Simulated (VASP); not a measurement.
# CuCO3 (space group Cm): computed properties

Computed with PBEsol GGA, VASP's PBE PAW potentials (set 64) (plane waves; VASP).

```
Quantity                                                                                       Result
----------------------------------  -----------------------------------------------------------------
space group                                                                                    Cm (8)
cell                                a = 8.119 Å, b = 4.755 Å, c = 2.994 Å, α = γ = 90.00°, β = 99.83°
volume per atom                                                                         11.39 Å³/atom
band gap (over mesh and band path)                           none (metal, semimetal or under 0.01 eV)
density                                                                                    3.60 g/cm³
```

```cif
data_C2Cu2O6
_chemical_formula_sum 'Cu2 C2 O6'
_space_group_name_H-M_alt 'Cm'
_space_group_IT_number 8
_space_group_name_Hall 'C -2y'
_cell_length_a 8.11898
_cell_length_b 4.75474
_cell_length_c 2.99418
_cell_angle_alpha 90.000
_cell_angle_beta 99.832
_cell_angle_gamma 90.000
loop_
_atom_site_label
_atom_site_type_symbol
_atom_site_symmetry_multiplicity
_atom_site_Wyckoff_symbol
_atom_site_fract_x
_atom_site_fract_y
_atom_site_fract_z
_atom_site_occupancy
Cu1 Cu 2 a 0.43687 0.00000 0.46675 1
C1 C 2 a 0.02304 0.00000 0.11166 1
O1 O 4 b 0.43701 0.26758 0.97733 1
O2 O 2 a 0.15608 0.00000 0.38195 1
```
(The calculation used a cell of 5 atoms; values per cell refer to that cell.)

The structure comes from a computed database's CuCO3 entry (Cm); how it stands against other phases isn't given here. It was relaxed first. No magnetic moments were included, though Cu²⁺ (d⁹) has an unpaired electron. With an odd number of electrons per cell, a non-magnetic calculation can't give a gap, so the result above doesn't show that the compound is a metal. Symmetry was kept, so distortions that lower it aren't found.
